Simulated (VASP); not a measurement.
# Ti2CN (P1) in VASP: notebook

Runs on Ti2CN. Level: PBE. Tasks: single point, relaxation of cell and atoms.

All numbers are computed with VASP 6.6.1; they aren't measurements. Logs are shortened: lines on timing, memory, paths and dates and some standing lists are left out, and cuts for length are marked.

### Step 1. The cell of the first run

The typed cell holds 16 atoms: a = 6.068 Å, b = 6.069 Å, c = 6.069 Å, α = 59.99°, β = 60.00°, γ = 59.98°.

### Step 2. Single point, PBE

File INCAR:

```
SYSTEM = Ti2CN
ALGO = Normal
EDIFF = 1E-7
ENCUT = 520
GGA = PE
ISIF = 2
ISMEAR = 0
ISYM = 0
LASPH = .TRUE.
LCHARG = .FALSE.
LREAL = Auto
LWAVE = .FALSE.
NBANDS = 80
NELM = 100
PREC = Accurate
SIGMA = 0.1
```

File KPOINTS:

```
k-points
0
G
  3 3 3
  0 0 0
```

File POSCAR:

```
Ti2CN
1.0
   -4.2915260940      4.2902932402      0.0010763749
   -4.2916662382      0.0009362307      4.2912328181
   -0.0001734503      4.2911961648      4.2919955986
C N Ti
4 4 8
Direct
    0.2500463686      0.2487783670      0.7491034177
    0.2500342799      0.7488598817      0.2491179481
    0.7500095402      0.2487663231      0.2491834716
    0.2499910703      0.2488391885      0.2491813828
    0.7500300065      0.7488048328      0.7491531585
    0.2499406985      0.7487779626      0.7492343139
    0.7499592132      0.2488941982      0.7491143430
    0.7500073044      0.7488374233      0.2491156236
    1.0008312022     -0.0004021593      0.9998257030
    0.4977886902      0.9995912672     -0.0001859292
    0.0008098091      0.4965323391     -0.0001805261
    0.0009214726      0.9995513387      0.4968691131
    0.4992260229      0.4981526572      1.0014454342
    0.4993837431      0.0010782034      0.4982586970
    1.0023272334      0.4982446862      0.4981759193
    0.4994516863      0.4979853403      0.4983103149
```

Potentials or basis: VASP PAW PBE potentials, release 64 (C, N, Ti_sv).

Started as:

```sh
cat potpaw_PBE.64/C/POTCAR potpaw_PBE.64/N/POTCAR potpaw_PBE.64/Ti_sv/POTCAR > POTCAR
mpirun -np 1 vasp_std > vasp.out
```

OUTCAR:

```text
SYSTEM = Ti2CN
   EDIFF = 1E-7
   ENCUT = 520
   GGA = PE
   ISIF = 2
   ISMEAR = 0
   ISYM = 0
   LASPH = .TRUE.
   LREAL = Auto
   NELM = 100
   PREC = Accurate

 ion  position               nearest neighbor table
   1  0.250  0.249  0.749-  10 2.14   9 2.14  11 2.14  14 2.14  15 2.14  16 2.14
   2  0.250  0.749  0.249-  15 2.14  13 2.14   9 2.14  12 2.14  16 2.14  10 2.14
   3  0.750  0.249  0.249-  16 2.14  14 2.14  13 2.14  12 2.14   9 2.14  11 2.14
   4  0.250  0.249  0.249-  14 2.14  15 2.14  12 2.14  11 2.14  13 2.14  10 2.14
   5  0.750  0.749  0.749-  11 2.15  10 2.15  14 2.15  13 2.15  15 2.15  12 2.15
   6  0.250  0.749  0.749-  12 2.15  13 2.15   9 2.15  11 2.15  16 2.15  14 2.15
[... 8 lines left out ...]
  15  0.002  0.498  0.498-   2 2.14   4 2.14   1 2.14   8 2.15   5 2.15   7 2.15
  16  0.499  0.498  0.498-   3 2.14   2 2.14   1 2.14   7 2.15   8 2.15   6 2.15

IMPORTANT INFORMATION: All symmetrisations will be switched off!
NOSYMM: (Re-)initialisation of all symmetry stuff for point group C_1.

----------------------------------------------------------------------------------------

                                     Primitive cell

  volume of cell :     158.0125

  direct lattice vectors                    reciprocal lattice vectors
    -4.291526094  4.290293240  0.001076375    -0.116512929  0.116567132 -0.116550128
    -4.291666238  0.000936231  4.291232818    -0.116505317 -0.116568035  0.116541614
    -0.000173450  4.291196165  4.291995599     0.116513831  0.116518084  0.116500178

  length of vectors
     6.068262804  6.069026205  6.069233129     0.201859088  0.201850299  0.201802449

  position of ions in fractional coordinates (direct lattice)
     0.250046369  0.248778367  0.749103418
     0.250034280  0.748859882  0.249117948
     0.750009540  0.248766323  0.249183472
     0.249991070  0.248839188  0.249181383
     0.750030006  0.748804833  0.749153159
     0.249940698  0.748777963  0.749234314
[... 8 lines left out ...]
     0.002327233  0.498244686  0.498175919
     0.499451686  0.497985340  0.498310315

  ion indices of the primitive-cell ions
   primitive index   ion index
                 1           1
                 2           2
                 3           3
                 4           4
                 5           5
                 6           6
[... 8 lines left out ...]
                15          15
                16          16

----------------------------------------------------------------------------------------

 KPOINTS: k-points

Automatic generation of k-mesh.
 Grid dimensions read from file:
 generate k-points for:    3    3    3

 Generating k-lattice:

  Cartesian coordinates                     Fractional coordinates (reciprocal lattice)
    -0.038837643  0.038855711 -0.038850043     0.333333333  0.000000000  0.000000000
    -0.038835106 -0.038856012  0.038847205     0.000000000  0.333333333  0.000000000
     0.038837944  0.038839361  0.038833393     0.000000000  0.000000000  0.333333333

  Length of vectors
     0.067286363  0.067283433  0.067267483

  Shift w.r.t. Gamma in fractional coordinates (k-lattice)
     0.000000000  0.000000000  0.000000000

 Subroutine IBZKPT returns following result:
 ===========================================

 Found     14 irreducible k-points:

 Following reciprocal coordinates:
            Coordinates               Weight
  0.000000  0.000000  0.000000      1.000000
  0.333333 -0.000000 -0.000000      2.000000
  0.000000  0.333333  0.000000      2.000000
  0.333333  0.333333 -0.000000      2.000000
 -0.333333  0.333333  0.000000      2.000000
  0.000000 -0.000000  0.333333      2.000000
  0.333333  0.000000  0.333333      2.000000
 -0.333333  0.000000  0.333333      2.000000
  0.000000  0.333333  0.333333      2.000000
  0.333333  0.333333  0.333333      2.000000
 -0.333333  0.333333  0.333333      2.000000
 -0.000000 -0.333333  0.333333      2.000000
  0.333333 -0.333333  0.333333      2.000000
 -0.333333 -0.333333  0.333333      2.000000
   k-points           NKPTS =     14   k-points in BZ     NKDIM =     14   number of bands    NBANDS=     80
   number of dos      NEDOS =    301   number of ions     NIONS =     16
   total plane-waves  NPLWV = 110592
   dimension x,y,z NGX =    48 NGY =   48 NGZ =   48
   dimension x,y,z NGXF=    96 NGYF=   96 NGZF=   96
   ions per type =               4   4   8
   NGX,Y,Z   is equivalent  to a cutoff of  13.15, 13.15, 13.15 a.u.
   NGXF,Y,Z  is equivalent  to a cutoff of  26.30, 26.30, 26.30 a.u.
 SYSTEM =  Ti2CN
   PREC   = accura    normal or accurate (medium, high low for compatibility)
   ISTART =      0    job   : 0-new  1-cont  2-samecut
   ICHARG =      2    charge: 1-file 2-atom 10-const
   ISPIN  =      1    spin polarized calculation?
   LNONCOLLINEAR =      F non collinear calculations
   LSORBIT =      F    spin-orbit coupling
   LASPH  =      T    aspherical Exc in radial PAW
   ENCUT  =  520.0 eV  38.22 Ry    6.18 a.u.  11.28 11.28 11.28*2*pi/ulx,y,z
   NELM   =    100;   NELMIN=  2; NELMDL= -5     # of ELM steps
   EDIFF  = 0.1E-06   stopping-criterion for ELM
   LREAL  =      T    real-space projection
   EDIFFG = 0.1E-05   stopping-criterion for IOM
   NSW    =      0    number of steps for IOM
   IBRION =     -1    ionic relax: 0-MD 1-quasi-New 2-CG
   NFREE  =      0    steps in history (QN), initial steepest desc. (CG)
   ISIF   =      2    stress and relaxation
   ISYM   =      0    0-nonsym 1-usesym 2-fastsym
   POTIM  = 0.5000    time-step for ionic-motion
   TEBEG  =    0.0;   TEEND  =   0.0 temperature during run
   PSTRESS=    0.0 pullay stress
   NELECT =     132.0000    total number of electrons
   NUPDOWN=      -1.0000    fix difference up-down
   EMIN   =  10.00;   EMAX   =-10.00  energy-range for DOS
   EFERMI =   0.00;   METHOD = LEGACY
   ISMEAR =     0;   SIGMA  =   0.10  broadening in eV -4-tet -1-fermi 0-gaus
   EFERMI_NEDOS =   21; number of points for ismear=-14 and -15
   IALGO  =     38    algorithm
   IMIX   =      4    mixing-type and parameters
     AMIX     =   0.40;   BMIX     =  1.00
     AMIX_MAG =   1.60;   BMIX_MAG =  1.00
  volume/ion in A,a.u.               =       9.88        66.65
  Fermi-wavevector in a.u.,A,eV,Ry     =   1.541827  2.913630 32.344181  2.377230
  Thomas-Fermi vector in A             =   2.647718
   LORBIT       =      0    0 simple, 1 ext, 2 COOP (PROOUT), +10 PAW based schemes
   GGA     = PE    functional components
   LHFCALC =     F    Hartree Fock is set to
   AEXX    =    0.0000 exact exchange contribution
   IVDW    =     0    specifies the selected vdW correction
   LEPSILON=     F    determine dielectric tensor
   LRPA    =     F    only Hartree local field effects (RPA)
 non-spin polarized calculation
 Gauss-broadening in eV      SIGMA  =   0.10
  energy-cutoff  :      520.00
  volume of cell :      158.01
 maximum number of plane-waves:      4279
 NGX is ok and might be reduce to    48
   NGX = 23   NGY = 23   NGZ = 23

 number of electron     132.0000012 magnetization

 Free energy of the ion-electron system (eV)
  ---------------------------------------------------
  ext. energy  EPLUGINS =         0.00000000
  ---------------------------------------------------
  free energy    TOTEN  =      -153.95087853 eV

  energy without entropy =     -153.89731837  energy(sigma->0) =     -153.92409845

 E-fermi :  10.3852     XC(G=0): -12.8355

 val. band max:       10.3687923882   @ k =   0.0000   0.0000   0.0000
 cond. band min:      10.3975720084   @ k =   0.3333  -0.3333   0.3333
 fundamental gap:      0.0287796203
 Fermi energy:        10.3852423043

 k-point     1 :       0.0000    0.0000    0.0000
  band No.  band energies     occupation
      1     -46.9499      2.00000
      2     -46.8679      2.00000
      3     -46.8678      2.00000
      4     -46.8676      2.00000
      5     -46.8676      2.00000
      6     -46.8411      2.00000
[... 70 lines left out ...]
     77      12.6102      0.00000
     78      12.6157      0.00000

 k-point     2 :       0.3333   -0.0000   -0.0000
  band No.  band energies     occupation
      1     -46.9295      2.00000
      2     -46.8883      2.00000
      3     -46.8613      2.00000
      4     -46.8611      2.00000
      5     -46.8609      2.00000
      6     -46.8478      2.00000
[... 70 lines left out ...]
     77      12.7234      0.00000
     78      12.7237      0.00000
[... 889 lines left out ...]
     77      12.3010      0.00000
     78      12.4837      0.00000

 k-point    14 :      -0.3333   -0.3333    0.3333
  band No.  band energies     occupation
      1     -46.9024      2.00000
      2     -46.8887      2.00000
      3     -46.8884      2.00000
      4     -46.8612      2.00000
      5     -46.8612      2.00000
      6     -46.8476      2.00000
[... 70 lines left out ...]
     77      12.3011      0.00000
     78      12.4825      0.00000
 [bands above 78 left out]

------------------------ aborting loop because EDIFF is reached ----------------------------------------

  FORCE on cell =-STRESS in cart. coord.  units (eV):
  Direction    XX          YY          ZZ          XY          YZ          ZX
  --------------------------------------------------------------------------------------
  -------------------------------------------------------------------------------------
  Total        0.0816534      0.1994651      0.1183447      0.0113202     -0.0668381      0.0222553
  in kB        0.8279299      2.0224878      1.1999634      0.1147814     -0.6777084      0.2256587
  external PRESSURE =       1.3501270 kB  Pullay stress =       0.0000000 kB

 VOLUME and BASIS-vectors are now :
 -----------------------------------------------------------------------------
  energy-cutoff  :      520.00
  volume of cell :      158.01
      direct lattice vectors                 reciprocal lattice vectors
    -4.291526094  4.290293240  0.001076375    -0.116512929  0.116567132 -0.116550128
    -4.291666238  0.000936231  4.291232818    -0.116505317 -0.116568035  0.116541614
    -0.000173450  4.291196165  4.291995599     0.116513831  0.116518084  0.116500178

 POSITION                                       TOTAL-FORCE (eV/Angst)
 -----------------------------------------------------------------------------------
     -2.14088      4.28755      4.28298        -0.009055      0.001769      0.010213
     -4.28693      2.14244      4.28301        -0.005891      0.006165      0.007028
     -4.28635      4.28729      2.13782        -0.012242      0.003915      0.006158
     -2.14082      2.14205      2.13758        -0.010064      0.002929      0.002656
     -6.43252      6.43331      6.42947        -0.000465     -0.002714     -0.002629
     -4.28626      4.28813      6.42916        -0.006404     -0.001500     -0.005658
[... 8 lines left out ...]
     -2.14837      2.14822      4.27626        -0.007273      0.029878     -0.024835
     -4.28068      4.28161      4.27625         0.033171     -0.024612     -0.020898
 -----------------------------------------------------------------------------------
    total drift:                               -0.023595      0.013971      0.029492

  FREE ENERGIE OF THE ION-ELECTRON SYSTEM (eV)
  ---------------------------------------------------
  free  energy   TOTEN  =      -153.9508785306 eV

  energy  without entropy=     -153.8973183706  energy(sigma->0) =     -153.92409845
```

It took 6 min on 1 thread of Intel Xeon 6975P-C (Granite Rapids), shared host; peak memory 0.36 GiB.

What came out:

* Free energy: -153.9509 eV
* Pressure: 0.1 GPa
* Largest force: 0.046 eV/Å
* Band gap on the k mesh: zero (bands 66 and 67 overlap by 0.38 eV)

Forces on the atoms (eV/Å):
```
C   -0.009  0.002  0.010
C   -0.006  0.006  0.007
C   -0.012  0.004  0.006
C   -0.010  0.003  0.003
N    0.000 -0.003 -0.003
N   -0.006 -0.002 -0.006
N    0.000  0.004 -0.005
N    0.000  0.001 -0.003
Ti  -0.018  0.010  0.024
Ti   0.024 -0.022  0.022
Ti   0.030  0.018 -0.028
Ti  -0.015 -0.033 -0.029
Ti   0.009  0.011  0.014
Ti  -0.011 -0.005  0.033
Ti  -0.007  0.030 -0.025
Ti   0.033 -0.025 -0.021
```

Caveat: the k points lie up to 0.42 Å⁻¹ apart, too coarse for converged energies and pressures of a metal.

(Part 1 of 2 ends here.)
